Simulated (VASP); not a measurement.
## LiNbO3: what each functional gives, and what it costs

Wanted: bands and gap of LiNbO3 from one functional after another. The levels: LDA, PBE, r2SCAN, TB-mBJ, SCAN, LAK, HSE06, PBE + SOC and TB-mBJ + SOC. The start is a cell from a database of measured crystal structures.

Method: LDA; plane waves and PAW (Li_sv, Nb_sv, O), in the first sound run; inputs show where later runs differ, in VASP 6.6.1.

**1. The starting structure**

Symmetry: R3c, No. 161, trigonal system. The conventional cell has a = 5.152 Å, b = 5.152 Å, c = 13.869 Å, α = 90.00°, β = 90.00°, γ = 120.00°. Li has 6 O at 2.07 to 2.24 Å nearest. Nearest to Nb lie 6 O at 1.88 to 2.13 Å. O has 2 Nb at 1.88 to 2.13 Å and 2 Li at 2.07 to 2.24 Å nearest. Farther neighbours and most contacts between anions are not listed.

Structure file:

```cif
data_structure
_symmetry_space_group_name_H-M 'R3c:H'
_symmetry_Int_Tables_number 161
_cell_length_a 5.1516
_cell_length_b 5.1516
_cell_length_c 13.8690
_cell_angle_alpha 90.000
_cell_angle_beta 90.000
_cell_angle_gamma 120.000
_cell_volume 318.76
loop_
_atom_site_label
_atom_site_type_symbol
_atom_site_symmetry_multiplicity
_atom_site_Wyckoff_symbol
_atom_site_fract_x
_atom_site_fract_y
_atom_site_fract_z
_atom_site_occupancy
Li1 Li 6 a 0.66667 0.33333 0.05183 1
Nb1 Nb 6 a 0.66667 0.33333 0.33328 1
O1 O 18 b 0.01050 0.38222 0.26991 1
```

**2. Bands with LDA, k 3×3×3**

The mesh alone shows little of the dispersion and can miss band extrema, so KPOINTS_OPT adds a path through the symmetry points after the self-consistent cycle. LDA, the lowest rung, knows the local density alone.

INCAR reads:

```
SYSTEM = LiNbO3
PREC = Accurate
ENCUT = 650
EDIFF = 1E-06
NELM = 100
ISMEAR = 0
SIGMA = 0.02
LREAL = .FALSE.
ALGO = Normal
GGA = CA
NBANDS = 58
LASPH = .TRUE.
LORBIT = 11
LWAVE = .FALSE.
LCHARG = .FALSE.
KPAR = 2
NCORE = 4
```

POSCAR reads:

```
LiNbO3
1.0
    2.5758000000      1.4871388234      4.6230000000
   -2.5758000000      1.4871388234      4.6230000000
    0.0000000000     -2.9742776468      4.6230000000
Li Nb O
2 2 6
Direct
    0.2815000000      0.2815000000      0.2815000000
    0.7815000000      0.7815000000      0.7815000000
    0.0000550000      0.0000550000      0.0000550000
    0.5000550000      0.5000550000      0.5000550000
    0.1123100000      0.3583600000      0.7195900000
    0.7195900000      0.1123100000      0.3583600000
    0.3583600000      0.7195900000      0.1123100000
    0.2195900000      0.8583600000      0.6123100000
    0.8583600000      0.6123100000      0.2195900000
    0.6123100000      0.2195900000      0.8583600000
```

KPOINTS reads:

```
Automatic mesh
0
Gamma
3 3 3
0 0 0
```

KPOINTS_OPT reads:

```
Line mode
12
Line-mode
Reciprocal
  0.00000000   0.00000000   0.00000000 GAMMA
  0.50000000   0.00000000   0.00000000 L

  0.50000000   0.00000000   0.00000000 L
  0.50000000   0.23565315  -0.23565315 B1

  0.76434685   0.50000000   0.23565315 B
  0.50000000   0.50000000   0.50000000 Z

  0.50000000   0.50000000   0.50000000 Z
  0.00000000   0.00000000   0.00000000 GAMMA

  0.00000000   0.00000000   0.00000000 GAMMA
  0.36782657   0.00000000  -0.36782657 X

  0.63217343   0.36782657   0.00000000 Q
  0.50000000   0.50000000   0.00000000 F

  0.50000000   0.50000000   0.00000000 F
  0.63217343   0.63217343   0.23565315 P1

  0.63217343   0.63217343   0.23565315 P1
  0.50000000   0.50000000   0.50000000 Z

  0.50000000   0.00000000   0.00000000 L
  0.76434685   0.36782657   0.36782657 P
```

The projector-augmented-wave data sets are Li_sv, Nb_sv and O (PBE family, release 64).

On the command line:

```
$ mpirun -np 8 vasp_std
```

The program printed:

```text
[banner, memory and clock lines left out]
running    8 mpi-ranks, on    1 nodes
 distrk:  each k-point on    4 cores,    2 groups
 distr:  one band on    4 cores,    1 groups

 POSCAR found type information on POSCAR LiNbO
 POSCAR found :  3 types and      10 ions
|                                                                             |
|               ----> ADVICE to this user running VASP <----                  |
|                                                                             |
|     You enforced a specific xc type in the INCAR file but a different       |
|     [... a line on the potential file left out ...]
|     I HOPE YOU KNOW WHAT YOU ARE DOING!                                     |
|                                                                             |

 LDA part: xc-table for (Slater(with rela. corr.)+CA(PZ))
 , standard interpolation
 POSCAR, INCAR and KPOINTS ok, starting setup
 FFT: planning ... GRIDC
 FFT: planning ... GRID_SOFT
 FFT: planning ... GRID
 WAVECAR not read
 entering main loop
       N       E                     dE             d eps       ncg     rms          rms(c)
DAV:   1     0.753771875728E+03    0.75377E+03   -0.39502E+04   696   0.145E+03
DAV:   2    -0.322956345354E+02   -0.78607E+03   -0.73532E+03   730   0.445E+02
DAV:   3    -0.986944359736E+02   -0.66399E+02   -0.64862E+02   992   0.127E+02
DAV:   4    -0.104610494204E+03   -0.59161E+01   -0.58432E+01  1208   0.333E+01
DAV:   5    -0.104854209184E+03   -0.24371E+00   -0.24346E+00   984   0.520E+00    0.267E+01
DAV:   6    -0.883726222665E+02    0.16482E+02   -0.37648E+01   976   0.403E+01    0.966E+00
DAV:   7    -0.879189629144E+02    0.45366E+00   -0.49575E+00  1056   0.119E+01    0.573E+00
DAV:   8    -0.878191614216E+02    0.99801E-01   -0.72727E-01  1096   0.542E+00    0.144E+00
DAV:   9    -0.877997400217E+02    0.19421E-01   -0.95963E-02  1024   0.247E+00    0.110E+00
DAV:  10    -0.877990314409E+02    0.70858E-03   -0.19543E-02   920   0.822E-01    0.242E-01
DAV:  11    -0.877985310956E+02    0.50035E-03   -0.34202E-03   960   0.288E-01    0.583E-02
DAV:  12    -0.877985509520E+02   -0.19856E-04   -0.19740E-04  1104   0.833E-02    0.183E-02
DAV:  13    -0.877985551944E+02   -0.42424E-05   -0.17317E-05  1008   0.190E-02    0.929E-03
DAV:  14    -0.877985547289E+02    0.46546E-06   -0.29901E-06   880   0.158E-02
   1 F= -.87798555E+02 E0= -.87798555E+02  d E =-.605917E-14
 Start KPOINTS_OPT (optional k-point list driver)
k-point batch [1-6\108]
       N       E                     dE             ncg
DAV:   1     0.347108406678E+03   -0.13694E+04      696
DAV:   2    -0.427673162110E+04   -0.46238E+04      696
DAV:   3    -0.467095662920E+04   -0.39423E+03     1024
DAV:   4    -0.470936485747E+04   -0.38408E+02     1192
DAV:   5    -0.471081520233E+04   -0.14503E+01      984
DAV:   6    -0.471084829372E+04   -0.33091E-01     1144
DAV:   7    -0.471084964953E+04   -0.13558E-02     1016
DAV:   8    -0.471084970358E+04   -0.54053E-04     1040
DAV:   9    -0.471084970767E+04   -0.40868E-05      752
DAV:  10    -0.471084970777E+04   -0.99799E-07      648
[...]
k-point batch [103-108\108]
       N       E                     dE             ncg
DAV:   1     0.312966186866E+03   -0.11721E+05      696
DAV:   2    -0.430219648297E+04   -0.46152E+04      696
DAV:   3    -0.468595035690E+04   -0.38375E+03     1016
DAV:   4    -0.472520469549E+04   -0.39254E+02     1184
DAV:   5    -0.472643219969E+04   -0.12275E+01      992
DAV:   6    -0.472645318318E+04   -0.20983E-01     1032
DAV:   7    -0.472645408478E+04   -0.90161E-03      968
DAV:   8    -0.472645410649E+04   -0.21701E-04     1016
DAV:   9    -0.472645410751E+04   -0.10201E-05      792
DAV:  10    -0.472645410756E+04   -0.58658E-07      624
```

Elapsed: 39 s, on 8 MPI ranks of Intel Xeon 6975P-C (Granite Rapids), shared host; peak memory 1.7 GiB.

The logs omit lines about the potential files and the build; timing stands in the text.

OUTCAR, selected parts (step 2):

```text
ion  position               nearest neighbor table
   1  0.282  0.282  0.282-   9 2.07  10 2.07   8 2.07   6 2.24   7 2.24   5 2.24
   2  0.782  0.782  0.782-   5 2.07   6 2.07   7 2.07  10 2.24   8 2.24   9 2.24
   3  0.000  0.000  0.000-   7 1.88   6 1.88   5 1.88  10 2.13   8 2.13   9 2.13
   4  0.500  0.500  0.500-   8 1.88  10 1.88   9 1.88   6 2.13   7 2.13   5 2.13
   5  0.112  0.358  0.720-   3 1.88   2 2.07   4 2.13   1 2.24
   6  0.720  0.112  0.358-   3 1.88   2 2.07   4 2.13   1 2.24
   7  0.358  0.720  0.112-   3 1.88   2 2.07   4 2.13   1 2.24
   8  0.220  0.858  0.612-   4 1.88   1 2.07   3 2.13   2 2.24
   9  0.858  0.612  0.220-   4 1.88   1 2.07   3 2.13   2 2.24
  10  0.612  0.220  0.858-   4 1.88   1 2.07   3 2.13   2 2.24

  LATTYP: Found a trigonal (rhomboedric) cell.
 ALAT       =     5.4971316630
 COS(alpha) =     0.5608812359

 Subroutine GETGRP returns: Found  6 space group operations
 (whereof  3 operations were pure point group operations)

The static configuration has the point symmetry C_3 .
 The point group associated with its full space group is C_3v.

 Found      6 irreducible k-points:

   k-points           NKPTS =      6   k-points in BZ     NKDIM =      6   number of bands    NBANDS=     58

   dimension x,y,z NGX =    48 NGY =   48 NGZ =   48
   dimension x,y,z NGXF=    96 NGYF=   96 NGZF=   96

   ENCUT  =  650.0 eV  47.77 Ry    6.91 a.u.  11.43 11.43 11.43*2*pi/ulx,y,z

   NELECT =      68.0000    total number of electrons

 k-points in reciprocal lattice and weights: Automatic mesh
   0.00000000  0.00000000  0.00000000       0.037
   0.33333333  0.00000000  0.00000000       0.222
   0.33333333  0.33333333  0.00000000       0.222
  -0.33333333  0.33333333  0.00000000       0.222
   0.33333333  0.33333333  0.33333333       0.074
  -0.33333333  0.33333333  0.33333333       0.222

 average (electrostatic) potential at core
       1 -57.2966       2 -57.2966       3 -84.2966       4 -84.2966       5 -69.6149
       6 -69.6149       7 -69.6149       8 -69.6149       9 -69.6149      10 -69.6149

 E-fermi :   3.2982

 k-point     1 :       0.0000    0.0000    0.0000
  band No.  band energies     occupation
    ...
     30       2.5144      2.00000
     31       2.5144      2.00000
     32       2.7190      2.00000
     33       3.1969      2.00000
     34       3.1969      2.00000
     35       6.7393      0.00000
     36       6.7393      0.00000
     37       7.2115      0.00000
     38       8.3702      0.00000
     39       8.3702      0.00000
    ...

 k-point     2 :       0.3333    0.0000    0.0000
  band No.  band energies     occupation
    ...
     30       2.6838      2.00000
     31       2.7160      2.00000
     32       2.8622      2.00000
     33       2.9767      2.00000
     34       3.1193      2.00000
     35       6.8325      0.00000
     36       7.0562      0.00000
     37       7.5623      0.00000
     38       7.8871      0.00000
     39       8.3966      0.00000
    ...

 k-point     3 :       0.3333    0.3333    0.0000
  band No.  band energies     occupation
    ...
     30       2.3313      2.00000
     31       2.4552      2.00000
     32       2.7594      2.00000
     33       2.7711      2.00000
     34       3.0431      2.00000
     35       6.8386      0.00000
     36       7.3137      0.00000
     37       7.6330      0.00000
     38       7.8699      0.00000
     39       8.4104      0.00000
    ...

  Total       -3.6626028     -3.6626028     -3.7278337      0.0000000      0.0000000      0.0000000
  in kB      -55.2282925    -55.2282925    -56.2119064      0.0000000      0.0000000      0.0000000
  external PRESSURE =     -55.5561638 kB  Pullay stress =       0.0000000 kB

  energy-cutoff  :      650.00
  volume of cell :      106.25
      direct lattice vectors                 reciprocal lattice vectors
     2.575800000  1.487138823  4.623000000     0.194114450  0.112072030  0.072103252
    -2.575800000  1.487138823  4.623000000    -0.194114450  0.112072030  0.072103252
     0.000000000 -2.974277647  4.623000000     0.000000000 -0.224144060  0.072103252

 POSITION                                       TOTAL-FORCE (eV/Angst)
 -----------------------------------------------------------------------------------
      0.00000      0.00000      3.90412         0.000000     -0.000000      0.024704
      0.00000      0.00000     10.83862         0.000000     -0.000000      0.024704
      0.00000      0.00000      0.00076         0.000000     -0.000000     -0.236083
      0.00000      0.00000      6.93526         0.000000     -0.000000     -0.236083
     -0.63378     -1.44031      5.50257         0.044812      0.025787      0.070460
      1.56423      0.17129      5.50257        -0.044738      0.025915      0.070460
     -0.93046      1.26902      5.50257        -0.000074     -0.051702      0.070460
     -1.64534     -0.21812      7.81407         0.000074     -0.051702      0.070460
      0.63378      1.53397      7.81407        -0.044812      0.025787      0.070460
      1.01157     -1.31585      7.81407         0.044738      0.025915      0.070460
 -----------------------------------------------------------------------------------
    total drift:                               -0.000000     -0.000000     -0.000698

  FREE ENERGIE OF THE ION-ELECTRON SYSTEM (eV)
  ---------------------------------------------------
  free  energy   TOTEN  =       -87.7985547289 eV

  energy  without entropy=      -87.7985547289  energy(sigma->0) =      -87.79855473

 total charge
# of ion       s       p       d       tot
------------------------------------------
    1        2.015   0.062   0.000   2.077
    2        2.015   0.062   0.000   2.077
    3        2.220   6.143   2.121  10.484
    4        2.220   6.143   2.121  10.484
    5        1.553   3.484   0.000   5.037
    6        1.553   3.484   0.000   5.037
    7        1.553   3.484   0.000   5.037
    8        1.553   3.484   0.000   5.037
    9        1.553   3.484   0.000   5.037
   10        1.553   3.484   0.000   5.037
--------------------------------------------------
tot         17.788  33.314   4.243  55.344

[... 3 further parts left out ...]
```

Spin-orbit coupling is off here; it would split degenerate levels. The PAW data sets were made with PBE, though LDA sets exist; this is a small mismatch. At this level the cell is under a tension of 5.6 GPa, so at these settings it is away from equilibrium.

This step gave:

```yaml
scf_cycles: 14
electrons: 68
bands: 58
irreducible_k_points: 6
symmetry_operations: 6
free_energy_toten: -87.7986 eV
fermi_energy: 3.298 eV
pressure: -5.556 GPa
metallic: no
least_gap_on_mesh_and_path: 3.509 eV
least_direct_gap_on_mesh_and_path: 3.542 eV
valence_top_at_k: 0.1364, 0.1364, 0.1364
conduction_bottom_at_k: 0.6081, 0.3919, 0
least_direct_gap_at_k: 0, 0, 0
```

Electronic bands along the path, in eV, zero at the valence-band top; v1 is the highest filled band, c1 the lowest empty one:

| point | v4 | v3 | v2 | v1 | c1 | c2 | c3 | c4 |
| --- | --- | --- | --- | --- | --- | --- | --- | --- |
| Γ | -0.69 | -0.49 | -0.01 | -0.01 | 3.53 | 3.53 | 4.00 | 5.16 |
| 0.45 of the way | -0.48 | -0.43 | -0.21 | -0.09 | 3.59 | 3.66 | 4.10 | 4.93 |
| L | -0.30 | -0.30 | -0.23 | -0.23 | 3.85 | 3.85 | 4.68 | 4.68 |
| 0.55 of the way | -0.50 | -0.50 | -0.19 | -0.19 | 3.75 | 3.75 | 4.73 | 4.73 |
| B1 | -0.59 | -0.59 | -0.27 | -0.27 | 3.87 | 3.87 | 4.72 | 4.72 |
| jump to B | -0.59 | -0.59 | -0.27 | -0.27 | 3.87 | 3.87 | 4.72 | 4.72 |
| 0.55 of the way | -0.55 | -0.55 | -0.26 | -0.26 | 4.30 | 4.30 | 4.78 | 4.78 |
| Z | -0.33 | -0.33 | -0.33 | -0.33 | 4.60 | 4.60 | 4.82 | 4.82 |
| 0.45 of the way | -0.62 | -0.42 | -0.05 | -0.05 | 4.05 | 4.05 | 4.20 | 5.05 |
| Γ | -0.69 | -0.49 | -0.01 | -0.01 | 3.53 | 3.53 | 4.00 | 5.16 |
| 0.45 of the way | -0.52 | -0.34 | -0.29 | -0.06 | 3.60 | 3.86 | 4.10 | 4.75 |
| X | -0.73 | -0.51 | -0.41 | -0.11 | 3.52 | 4.04 | 4.65 | 4.74 |
| jump to Q | -0.73 | -0.51 | -0.41 | -0.11 | 3.52 | 4.04 | 4.65 | 4.74 |
| 0.45 of the way | -0.74 | -0.60 | -0.43 | -0.15 | 3.54 | 4.09 | 4.59 | 4.73 |
| F | -0.73 | -0.66 | -0.48 | -0.20 | 3.62 | 4.11 | 4.59 | 4.64 |
| 0.55 of the way | -0.81 | -0.62 | -0.53 | -0.15 | 3.72 | 4.09 | 4.58 | 4.74 |
| P1 | -0.79 | -0.62 | -0.51 | -0.11 | 3.89 | 4.06 | 4.56 | 4.86 |
| 0.45 of the way | -0.56 | -0.47 | -0.44 | -0.17 | 4.22 | 4.40 | 4.63 | 4.89 |
| Z | -0.33 | -0.33 | -0.33 | -0.33 | 4.60 | 4.60 | 4.82 | 4.82 |
| jump to L | -0.30 | -0.30 | -0.23 | -0.23 | 3.85 | 3.85 | 4.68 | 4.68 |
| 0.45 of the way | -0.50 | -0.46 | -0.29 | -0.14 | 3.79 | 3.99 | 4.54 | 4.84 |
| P | -0.79 | -0.62 | -0.51 | -0.11 | 3.89 | 4.06 | 4.56 | 4.86 |

Of the projections kept (Li, Nb, O), the largest for each band there; the rest of the weight can lie on other orbitals:

| point | v4 | v3 | v2 | v1 | c1 | c2 | c3 | c4 |
| --- | --- | --- | --- | --- | --- | --- | --- | --- |
| Γ | O 0.87 | O 0.93 | O 0.99 | O 0.99 | Nb 0.86 | Nb 0.86 | Nb 0.78 | Nb 0.78 |
| L | O 0.96 | O 0.96 | O 0.97 | O 0.97 | Nb 0.85 | Nb 0.85 | Nb 0.75 | Nb 0.75 |
| B1 | O 0.92 | O 0.92 | O 0.95 | O 0.95 | Nb 0.81 | Nb 0.81 | Nb 0.75 | Nb 0.75 |
| B | O 0.92 | O 0.92 | O 0.95 | O 0.95 | Nb 0.81 | Nb 0.81 | Nb 0.75 | Nb 0.75 |
| Z | O 0.96 | O 0.96 | O 0.96 | O 0.96 | Nb 0.81 | Nb 0.81 | Nb 0.76 | Nb 0.76 |
| Γ | O 0.87 | O 0.93 | O 0.99 | O 0.99 | Nb 0.86 | Nb 0.86 | Nb 0.78 | Nb 0.78 |

Force by atom:

| atom | x (eV/Å) | y (eV/Å) | z (eV/Å) | size |
| --- | --- | --- | --- | --- |
| Li1 | 0.000 | 0.000 | 0.025 | 0.025 |
| Li2 | 0.000 | 0.000 | 0.025 | 0.025 |
| Nb3 | 0.000 | 0.000 | -0.236 | 0.236 |
| Nb4 | 0.000 | 0.000 | -0.236 | 0.236 |
| O5 | 0.045 | 0.026 | 0.070 | 0.087 |
| O6 | -0.045 | 0.026 | 0.070 | 0.087 |
| O7 | 0.000 | -0.052 | 0.070 | 0.087 |
| O8 | 0.000 | -0.052 | 0.070 | 0.087 |
| O9 | -0.045 | 0.026 | 0.070 | 0.087 |
| O10 | 0.045 | 0.026 | 0.070 | 0.087 |

The gap is 3.51 eV, indirect.

[end of part 1 of 6]

[Lines on the potential files, build, host, timing and source positions are cut from VASP's logs without a mark.]

[Logs are printed without paths, hosts, clocks, repeated set-up lines and the standing remarks that a program may print on its own settings, such as how far it seeks lower states.]

[Hosts, paths, dates, database ids (printed as entryN), source tags and the programs' standing remarks are cut or masked in the printed files.]

[A measured line is paired with the nearest computed mode of its activity, which favours agreement.]

[In band tables of VASP the shares of atoms and orbitals are scaled to a sum of 1 inside the atoms' spheres.]
